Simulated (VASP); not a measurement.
Input for VASP

### INCAR
```
SYSTEM = SnS2
PREC = Accurate
ENCUT = 400
EDIFF = 1E-6
NELM = 25
ALGO = VeryFast
LREAL = .FALSE.
LASPH = .TRUE.
ISMEAR = 0
SIGMA = 0.05
GGA = PE
LMAXMIX = 4
LWAVE = .FALSE.
LCHARG = .FALSE.
ISIF = 2
HFSCREEN = 0.2
AEXX = 0.25
LHFCALC = .TRUE.
PRECFOCK = Fast
ISYM = 3
```

POSCAR:
```
SnS2
1
    1.8615000000    -3.2242130000     0.0000000000
    1.8615000000     3.2242130000     0.0000000000
    0.0000000000     0.0000000000     6.0180000000
Sn S
1 2
Direct
  0.0000000000   0.0000000000   0.0000000000
  0.3333330000   0.6666670000   0.2500000000
  0.6666670000   0.3333330000   0.7500000000
```

**KPOINTS**
```
Automatic mesh
0
Gamma
2 2 2
0 0 0
```

POTCAR, in this order: Sn_d S (PBE.64 set). Program: vasp_std.

The run wrote:

File standard output:
```
 POSCAR found type information on POSCAR SnS
 POSCAR found :  2 types and       3 ions
 Reading from existing POTCAR
 Reading from existing POTCAR
 LDA part: xc-table for (Slater+PW92), standard interpolation
 POSCAR, INCAR and KPOINTS ok, starting setup
 WAVECAR not read
 entering main loop
       N       E                     dE             d eps       ncg     rms          rms(c)
RMM:   1    -0.139635653324E+04   -0.13964E+04   -0.12167E+04    68   0.146E+03
RMM:   2    -0.132919155058E+04    0.67165E+02   -0.36723E+03    68   0.341E+02
RMM:   3    -0.131419045444E+04    0.15001E+02   -0.11943E+03    68   0.202E+02
RMM:   4    -0.131542098626E+04   -0.12305E+01   -0.66214E+02    68   0.138E+02
RMM:   5    -0.132584272879E+04   -0.10422E+02   -0.19706E+02    68   0.785E+01
RMM:   6    -0.134382094903E+04   -0.17978E+02   -0.77101E+02    68   0.121E+02
RMM:   7    -0.136422385850E+04   -0.20403E+02   -0.10609E+03    68   0.149E+02
RMM:   8    -0.136716150435E+04   -0.29376E+01   -0.13068E+03    68   0.171E+02
RMM:   9    -0.131210801032E+04    0.55053E+02   -0.44599E+02   216   0.220E+02
RMM:  10    -0.131374762695E+04   -0.16396E+01   -0.21673E+01   218   0.279E+01
RMM:  11    -0.131179446183E+04    0.19532E+01   -0.21353E+00   213   0.903E+00
RMM:  12    -0.131155950159E+04    0.23496E+00   -0.12888E+00   221   0.705E+00    0.821E+00
RMM:  13     0.976639735121E+02    0.14092E+04   -0.37607E+01   251   0.555E+01    0.115E+01
RMM:  14     0.953071482465E+02   -0.23568E+01   -0.17796E+00   206   0.104E+01    0.513E+00
RMM:  15     0.956090457117E+02    0.30190E+00   -0.10023E+00   215   0.801E+00    0.208E+00
RMM:  16     0.957038530492E+02    0.94807E-01   -0.93193E-01   221   0.757E+00    0.862E-01
RMM:  17     0.957899894502E+02    0.86136E-01   -0.85880E-01   220   0.710E+00    0.423E-01
RMM:  18     0.958067611813E+02    0.16772E-01   -0.89443E-01   237   0.732E+00    0.346E-01
RMM:  19     0.958414294168E+02    0.34668E-01   -0.83871E-01   225   0.738E+00    0.361E-01
RMM:  20     0.958364503751E+02   -0.49790E-02   -0.89399E-01   230   0.739E+00    0.235E-01
RMM:  21     0.958441119053E+02    0.76615E-02   -0.88091E-01   238   0.747E+00    0.273E-01
RMM:  22     0.958434846070E+02   -0.62730E-03   -0.88735E-01   231   0.735E+00    0.100E-01
RMM:  23     0.958469518312E+02    0.34672E-02   -0.88515E-01   240   0.756E+00    0.170E-01
RMM:  24     0.958440867759E+02   -0.28651E-02   -0.91227E-01   243   0.736E+00    0.669E-02
RMM:  25     0.958528682252E+02    0.87814E-02   -0.87734E-01   241   0.740E+00

 -----------------------------------------------------------------------------
|                                                                             |
|           W    W    AA    RRRRR   N    N  II  N    N   GGGG   !!!           |
|           W    W   A  A   R    R  NN   N  II  NN   N  G    G  !!!           |
|           W    W  A    A  R    R  N N  N  II  N N  N  G       !!!           |
|           W WW W  AAAAAA  RRRRR   N  N N  II  N  N N  G  GGG   !            |
|           WW  WW  A    A  R   R   N   NN  II  N   NN  G    G                |
|           W    W  A    A  R    R  N    N  II  N    N   GGGG   !!!           |
|                                                                             |
|     The electronic self-consistency was not achieved in the given           |
|     number of steps (NELM). The forces and other quantities evaluated       |
|     might not be reliable so examine the results carefully. If you find     |
|     spurious results, we suggest increasing NELM, if you were close to      |
|     convergence or switching to a different ALGO or adjusting the           |
|     density mixing parameters otherwise.                                    |
|                                                                             |
 -----------------------------------------------------------------------------

   1 F= 0.95852868E+02 E0= 0.95852868E+02  d E =-.336939E-31
```

**OUTCAR**
```
------------------------ aborting loop EDIFF was not reached (unconverged)  ----------------------------
  FORCE on cell =-STRESS in cart. coord.  units (eV):
  Direction    XX          YY          ZZ          XY          YZ          ZX
  --------------------------------------------------------------------------------------
  Total     -118.9593009   -118.9593320   -125.2242879      0.0000000     -0.0000000      0.0000000
  in kB    -2638.3963736  -2638.3970637  -2777.3474156      0.0000000     -0.0000000      0.0000000
  external PRESSURE =   -2684.7136176 kB  Pullay stress =       0.0000000 kB
  volume of cell :       72.24
      direct lattice vectors                 reciprocal lattice vectors
     1.861500000 -3.224213000  0.000000000     0.268600591 -0.155076603  0.000000000
     1.861500000  3.224213000  0.000000000     0.268600591  0.155076603  0.000000000
     0.000000000  0.000000000  6.018000000     0.000000000  0.000000000  0.166168162
  FREE ENERGIE OF THE ION-ELECTRON SYSTEM (eV)
  ---------------------------------------------------
  free  energy   TOTEN  =        95.8528682252 eV

  energy  without entropy=       95.8528682252  energy(sigma->0) =       95.85286823

  exchange ACFDT corr.  =        -0.00000000  see jH, gK, PRB 81, 115126
```
(Selected blocks of OUTCAR.)

Read the log: what went wrong, and how is it fixed?

The cause: a hybrid functional was run with ALGO = VeryFast. The run did not converge; its last values are not results. Against the sound run, the energy per atom (σ→0) rises by 36.925 eV/atom; the pressure falls by 267.72 GPa. To mend it, set ALGO = Normal.

The mended run (HSE06 screened hybrid, plane waves, VASP's PBE PAW potentials (set 64)) converges, and its OSZICAR ends with
```
   1 F= -.14921109E+02 E0= -.14921109E+02  d E =-.448370E-11
```

The compound is SnS2 in the 1T layered structure. The cell was not relaxed at this level.
